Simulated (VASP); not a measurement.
Computed with PBE GGA, VASP's PBE PAW potentials (set 64) (plane waves; VASP).

The input files of a VASP run:

INCAR:
```
! general
SYSTEM      = MgS
PREC        = Normal
ENCUT       = 300
LREAL       = Auto
ISYM        = 0

! electronic loop
EDIFF       = 1E-5
NELM        = 100
NELMIN      = 4
ALGO        = Fast

! smearing
ISMEAR      = -1
SIGMA       = 0.0431

! functional
GGA         = PE

! ions
IBRION      = 0
NSW         = 50
ISIF        = 2
POTIM       = 2
TEBEG       = 500
TEEND       = 500
MDALGO      = 2
SMASS       = 0
RANDOM_SEED = 27710 0 0

! output
LWAVE       = .False.
LCHARG      = .False.
```

File KPOINTS:
```
Automatic mesh
0
Gamma
1 1 1
0 0 0
```

POSCAR:
```
MgS
1.0
  0.0000000000   5.2000000000   5.2000000000
  5.2000000000   0.0000000000   5.2000000000
  5.2000000000   5.2000000000   0.0000000000
Mg S
8 8
Direct
  0.0000000000   0.0000000000   0.0000000000
  0.0000000000   0.0000000000   0.5000000000
  0.0000000000   0.5000000000   0.0000000000
  0.0000000000   0.5000000000   0.5000000000
  0.5000000000   0.0000000000   0.0000000000
  0.5000000000   0.0000000000   0.5000000000
  0.5000000000   0.5000000000   0.0000000000
  0.5000000000   0.5000000000   0.5000000000
  0.2500000000   0.2500000000   0.2500000000
  0.2500000000   0.2500000000   0.7500000000
  0.2500000000   0.7500000000   0.2500000000
  0.2500000000   0.7500000000   0.7500000000
  0.7500000000   0.2500000000   0.2500000000
  0.7500000000   0.2500000000   0.7500000000
  0.7500000000   0.7500000000   0.2500000000
  0.7500000000   0.7500000000   0.7500000000
```

POTCAR, in this order: Mg S (PBE.64 set). Program: vasp_gam.

The run wrote:

File OSZICAR:
```
...
       N       E                     dE             d eps       ncg     rms          rms(c)
DAV:   1    -0.567459080642E+02    0.51681E-02   -0.49108E-03   131   0.145E+00    0.115E-01
RMM:   2    -0.567460815786E+02   -0.17351E-03   -0.18424E-03    82   0.157E-01    0.336E-02
RMM:   3    -0.567461030392E+02   -0.21461E-04   -0.24011E-04    82   0.570E-02    0.193E-02
RMM:   4    -0.567461081769E+02   -0.51377E-05   -0.63750E-05    67   0.260E-02
     36 T=   380. E= -.55833130E+02 F= -.56746108E+02 E0= -.56746108E+02  EK= 0.73612E+00 SP= -.31E+00 SK= 0.49E+00
       N       E                     dE             d eps       ncg     rms          rms(c)
DAV:   1    -0.567489912375E+02   -0.28882E-02   -0.57680E-03   139   0.130E+00    0.105E-01
RMM:   2    -0.567491319784E+02   -0.14074E-03   -0.15019E-03    82   0.146E-01    0.148E-02
RMM:   3    -0.567491464295E+02   -0.14451E-04   -0.16555E-04    77   0.523E-02    0.139E-02
RMM:   4    -0.567491489564E+02   -0.25269E-05   -0.39003E-05    59   0.224E-02
     37 T=   327. E= -.55833687E+02 F= -.56749149E+02 E0= -.56749149E+02  EK= 0.63344E+00 SP= -.16E+00 SK= 0.45E+00
       N       E                     dE             d eps       ncg     rms          rms(c)
DAV:   1    -0.567593737736E+02   -0.10227E-01   -0.39600E-03   148   0.119E+00    0.449E-02
RMM:   2    -0.567595153416E+02   -0.14157E-03   -0.14424E-03    85   0.121E-01    0.289E-02
RMM:   3    -0.567595369318E+02   -0.21590E-04   -0.23503E-04    85   0.446E-02    0.285E-02
RMM:   4    -0.567595373194E+02   -0.38766E-06   -0.16173E-05    50   0.152E-02
     38 T=   287. E= -.55834256E+02 F= -.56759537E+02 E0= -.56759537E+02  EK= 0.55683E+00 SP= -.23E-01 SK= 0.39E+00
       N       E                     dE             d eps       ncg     rms          rms(c)
DAV:   1    -0.567757258932E+02   -0.16189E-01   -0.36698E-03   140   0.110E+00    0.336E-02
RMM:   2    -0.567758178942E+02   -0.92001E-04   -0.96926E-04    82   0.110E-01    0.261E-02
RMM:   3    -0.567758346777E+02   -0.16784E-04   -0.17211E-04    80   0.427E-02    0.265E-02
RMM:   4    -0.567758364848E+02   -0.18071E-05   -0.29982E-05    58   0.179E-02
     39 T=   259. E= -.55834707E+02 F= -.56775836E+02 E0= -.56775836E+02  EK= 0.50127E+00 SP= 0.11E+00 SK= 0.33E+00
       N       E                     dE             d eps       ncg     rms          rms(c)
DAV:   1    -0.567963974256E+02   -0.20563E-01   -0.34978E-03   163   0.102E+00    0.555E-02
RMM:   2    -0.567964512691E+02   -0.53844E-04   -0.58375E-04    82   0.943E-02    0.170E-02
RMM:   3    -0.567964579809E+02   -0.67118E-05   -0.88422E-05    74   0.344E-02    0.971E-03
RMM:   4    -0.567964586119E+02   -0.63107E-06   -0.16116E-05    52   0.146E-02
     40 T=   238. E= -.55835059E+02 F= -.56796459E+02 E0= -.56796459E+02  EK= 0.46215E+00 SP= 0.23E+00 SK= 0.27E+00
       N       E                     dE             d eps       ncg     rms          rms(c)
DAV:   1    -0.568196151199E+02   -0.23157E-01   -0.83601E-04   140   0.965E-01    0.255E-02
RMM:   2    -0.568196592176E+02   -0.44098E-04   -0.45381E-04    82   0.750E-02    0.133E-02
RMM:   3    -0.568196679092E+02   -0.86915E-05   -0.10801E-04    78   0.307E-02    0.160E-02
RMM:   4    -0.568196678315E+02    0.77641E-07   -0.89420E-06    46   0.116E-02
     41 T=   225. E= -.55835316E+02 F= -.56819668E+02 E0= -.56819668E+02  EK= 0.43547E+00 SP= 0.34E+00 SK= 0.21E+00
       N       E                     dE             d eps       ncg     rms          rms(c)
DAV:   1    -0.568438732671E+02   -0.24205E-01   -0.91851E-04   163   0.925E-01    0.246E-02
RMM:   2    -0.568439086839E+02   -0.35417E-04   -0.36962E-04    81   0.719E-02    0.101E-02
RMM:   3    -0.568439133833E+02   -0.46994E-05   -0.52866E-05    65   0.275E-02    0.125E-02
RMM:   4    -0.568439136612E+02   -0.27793E-06   -0.95707E-06    47   0.111E-02
     42 T=   216. E= -.55835487E+02 F= -.56843914E+02 E0= -.56843914E+02  EK= 0.41808E+00 SP= 0.43E+00 SK= 0.16E+00
       N       E                     dE             d eps       ncg     rms          rms(c)
DAV:   1    -0.568679353212E+02   -0.24022E-01   -0.35925E-04   139   0.900E-01    0.262E-02
RMM:   2    -0.568679656011E+02   -0.30280E-04   -0.40047E-04    82   0.664E-02    0.102E-02
RMM:   3    -0.568679698388E+02   -0.42377E-05   -0.49571E-05    71   0.294E-02    0.111E-02
RMM:   4    -0.568679700289E+02   -0.19005E-06   -0.92681E-06    46   0.124E-02
     43 T=   210. E= -.55835592E+02 F= -.56867970E+02 E0= -.56867970E+02  EK= 0.40766E+00 SP= 0.51E+00 SK= 0.11E+00
       N       E                     dE             d eps       ncg     rms          rms(c)
DAV:   1    -0.568909085589E+02   -0.22939E-01   -0.17907E-04   140   0.886E-01    0.241E-02
RMM:   2    -0.568909277192E+02   -0.19160E-04   -0.24077E-04    80   0.539E-02    0.661E-03
RMM:   3    -0.568909325344E+02   -0.48151E-05   -0.50638E-05    65   0.233E-02    0.891E-03
RMM:   4    -0.568909325678E+02   -0.33423E-07   -0.56573E-06    49   0.914E-03
     44 T=   208. E= -.55835633E+02 F= -.56890933E+02 E0= -.56890933E+02  EK= 0.40262E+00 SP= 0.58E+00 SK= 0.75E-01
       N       E                     dE             d eps       ncg     rms          rms(c)
DAV:   1    -0.569123267947E+02   -0.21394E-01   -0.53746E-04   140   0.883E-01    0.203E-02
RMM:   2    -0.569123489095E+02   -0.22115E-04   -0.26617E-04    82   0.586E-02    0.710E-03
RMM:   3    -0.569123522528E+02   -0.33433E-05   -0.37416E-05    61   0.247E-02    0.921E-03
RMM:   4    -0.569123524652E+02   -0.21238E-06   -0.67895E-06    48   0.104E-02
     45 T=   207. E= -.55835647E+02 F= -.56912352E+02 E0= -.56912352E+02  EK= 0.40205E+00 SP= 0.63E+00 SK= 0.44E-01
       N       E                     dE             d eps       ncg     rms          rms(c)
DAV:   1    -0.569320853763E+02   -0.19733E-01   -0.16352E-04   139   0.888E-01    0.196E-02
RMM:   2    -0.569321027936E+02   -0.17417E-04   -0.20913E-04    80   0.515E-02    0.672E-03
RMM:   3    -0.569321054467E+02   -0.26531E-05   -0.29908E-05    58   0.223E-02    0.801E-03
RMM:   4    -0.569321055367E+02   -0.89917E-07   -0.53663E-06    47   0.944E-03
     46 T=   209. E= -.55835602E+02 F= -.56932106E+02 E0= -.56932106E+02  EK= 0.40561E+00 SP= 0.67E+00 SK= 0.21E-01
       N       E                     dE             d eps       ncg     rms          rms(c)
DAV:   1    -0.569504956782E+02   -0.18390E-01   -0.52567E-05    90   0.901E-01    0.214E-02
RMM:   2    -0.569505129843E+02   -0.17306E-04   -0.21764E-04    80   0.471E-02    0.542E-03
RMM:   3    -0.569505157968E+02   -0.28125E-05   -0.32609E-05    57   0.216E-02    0.762E-03
RMM:   4    -0.569505159309E+02   -0.13408E-06   -0.58159E-06    47   0.943E-03
     47 T=   213. E= -.55835515E+02 F= -.56950516E+02 E0= -.56950516E+02  EK= 0.41351E+00 SP= 0.69E+00 SK= 0.69E-02
       N       E                     dE             d eps       ncg     rms          rms(c)
DAV:   1    -0.569682303538E+02   -0.17715E-01   -0.16662E-04   139   0.920E-01    0.164E-02
RMM:   2    -0.569682468231E+02   -0.16469E-04   -0.20235E-04    81   0.503E-02    0.832E-03
RMM:   3    -0.569682491621E+02   -0.23390E-05   -0.27393E-05    56   0.215E-02    0.970E-03
RMM:   4    -0.569682491021E+02    0.59974E-07   -0.47806E-06    48   0.922E-03
     48 T=   220. E= -.55835401E+02 F= -.56968249E+02 E0= -.56968249E+02  EK= 0.42642E+00 SP= 0.71E+00 SK= 0.45E-03
       N       E                     dE             d eps       ncg     rms          rms(c)
DAV:   1    -0.569862066500E+02   -0.17957E-01   -0.34332E-04   139   0.941E-01    0.265E-02
RMM:   2    -0.569862251126E+02   -0.18463E-04   -0.22121E-04    81   0.530E-02    0.549E-03
RMM:   3    -0.569862272461E+02   -0.21336E-05   -0.27279E-05    55   0.222E-02    0.592E-03
RMM:   4    -0.569862272806E+02   -0.34427E-07   -0.52779E-06    48   0.975E-03
     49 T=   230. E= -.55835255E+02 F= -.56986227E+02 E0= -.56986227E+02  EK= 0.44543E+00 SP= 0.70E+00 SK= 0.15E-02
       N       E                     dE             d eps       ncg     rms          rms(c)
DAV:   1    -0.570055640490E+02   -0.19337E-01   -0.28433E-04   140   0.970E-01    0.217E-02
RMM:   2    -0.570055941664E+02   -0.30117E-04   -0.31222E-04    81   0.597E-02    0.860E-03
RMM:   3    -0.570055999251E+02   -0.57586E-05   -0.72457E-05    68   0.266E-02    0.106E-02
RMM:   4    -0.570055993882E+02    0.53685E-06   -0.80695E-06    49   0.103E-02
     50 T=   243. E= -.55835077E+02 F= -.57005599E+02 E0= -.57005599E+02  EK= 0.47200E+00 SP= 0.69E+00 SK= 0.94E-02
```

File OUTCAR:
```
------------------------ aborting loop because EDIFF is reached ----------------------------------------
  FORCE on cell =-STRESS in cart. coord.  units (eV):
  Direction    XX          YY          ZZ          XY          YZ          ZX
  --------------------------------------------------------------------------------------
  Total       26.3841447     21.9454421     16.8745910     -0.1451548     -0.6915485      0.1458697
  in kB      150.3188954    125.0301898     96.1399322     -0.8269934     -3.9399729      0.8310662
  external PRESSURE =     123.8296725 kB  Pullay stress =       0.0000000 kB
  kinetic pressure (ideal gas correction) =      1.74 kB
  total pressure  =    125.57 kB
  Total+kin.   152.463     126.821      97.426      -0.866      -4.312       0.560
  volume of cell :      281.22
      direct lattice vectors                 reciprocal lattice vectors
     0.000000000  5.200000000  5.200000000    -0.096153846  0.096153846  0.096153846
     5.200000000  0.000000000  5.200000000     0.096153846 -0.096153846  0.096153846
     5.200000000  5.200000000  0.000000000     0.096153846  0.096153846 -0.096153846
 POSITION                                       TOTAL-FORCE (eV/Angst)
 -----------------------------------------------------------------------------------
     10.37364      5.29944      5.28868        -0.204641      0.513969     -0.048673
      7.67753      2.63609      5.28126         0.254853      0.230549     -0.734188
      2.85899      0.11504      2.75049        -0.698113      0.633308      0.130414
      5.34873      7.62705      7.66565        -0.060510      0.066717      0.323667
     10.27102      7.81800      7.86015         0.525706      0.184881     -0.141566
      2.45530      5.06372      2.71697        -0.077007      0.382774     -0.231300
      7.51541      7.98346      5.39313         1.252975     -0.228437      0.038275
      5.26461      5.05753      5.02749         0.265101     -0.597572     -0.281988
      2.25530      2.71567      2.43595         0.012924     -0.912785      0.046422
      5.89280      4.75703      2.42033        -0.828215      0.375962      0.343041
      4.80461      2.46693      5.00060        -0.120978      0.161252     -0.240425
      7.50263      5.37009      5.46022         0.456120     -0.198326     -0.180936
      3.03383      5.44535      5.06936        -0.372867     -0.189212      0.404107
      5.20895      8.19892      5.13838        -0.541071     -0.578857     -0.001740
      5.09032      5.19125      7.88814         0.687283      0.045929      0.209829
      7.98952      7.45451      7.89609        -0.560517      0.107649      0.357842
 -----------------------------------------------------------------------------------
    total drift:                               -0.008957     -0.002197     -0.007219
  FREE ENERGIE OF THE ION-ELECTRON SYSTEM (eV)
  ---------------------------------------------------
  free  energy   TOTEN  =       -57.0055993882 eV

  energy  without entropy=      -57.0055993882  energy(sigma->0) =      -57.00559939
  ENERGY OF THE ELECTRON-ION-THERMOSTAT SYSTEM (eV)
  ---------------------------------------------------
% ion-electron   TOTEN  =       -57.005599  see above
  kinetic energy EKIN   =         0.472000
  kin. lattice  EKIN_LAT=         0.000000  (temperature  243.44 K)
  nose potential ES     =         0.689152
  nose kinetic   EPS    =         0.009370
  ---------------------------------------------------
  total energy   ETOTAL =       -55.835077 eV
```
(Selected blocks of OUTCAR.)

CONTCAR:
```
MgS
   1.00000000000000
     0.0000000000000000    5.2000000000000002    5.2000000000000002
     5.2000000000000002    0.0000000000000000    5.2000000000000002
     5.2000000000000002    5.2000000000000002    0.0000000000000000
  Mg              S
     8     8
Direct
     0.0206242376287494   -0.0035696690285019   -0.0015004244340520
     0.0230604380869094   -0.0074335276246640    0.4838807138755333
     0.0006281898609258    0.5283114010731770    0.0214942764053430
    -0.0438497450173454    0.5180123562641544    0.5105897627727959
     0.5199167785311105   -0.0083493786418607   -0.0164549407804137
     0.5120559114154559    0.0104375219118308    0.4617356610730882
     0.5635749090544302    0.4735657152571133   -0.0282936402479282
     0.4635009499337827    0.5033239216110881    0.5091015503355657
     0.2784924742928137    0.1899594876054040    0.2437515733679055
     0.1235157644944116    0.3419331696246951    0.7912971855288597
     0.2560502987371630    0.7056037772872530    0.2183590286852848
     0.3199693625311456    0.7300734643219990    0.7127402822008151
     0.7193155743862739    0.2555613638384684    0.3278673607500425
     0.7815717543956255    0.2065790238374234    0.7951427494352309
     0.7681800160095982    0.7487698666271222    0.2301372723706194
     0.7077968175538873    0.8106821629030754    0.7257634989338244
```

The cell is a supercell, built from MgS (rock salt). Its lattice is the typed one, not relaxed at this level. Γ alone is too coarse a mesh for 16 atoms: the run ends at -57.006 eV, below the -56.806 eV of the undisplaced crystal it started from, though rock salt is the stable phase. The energies, forces, pressure and motion of the ions are therefore not those of converged MgS, and the low cutoff adds a Pulay error to the stress.
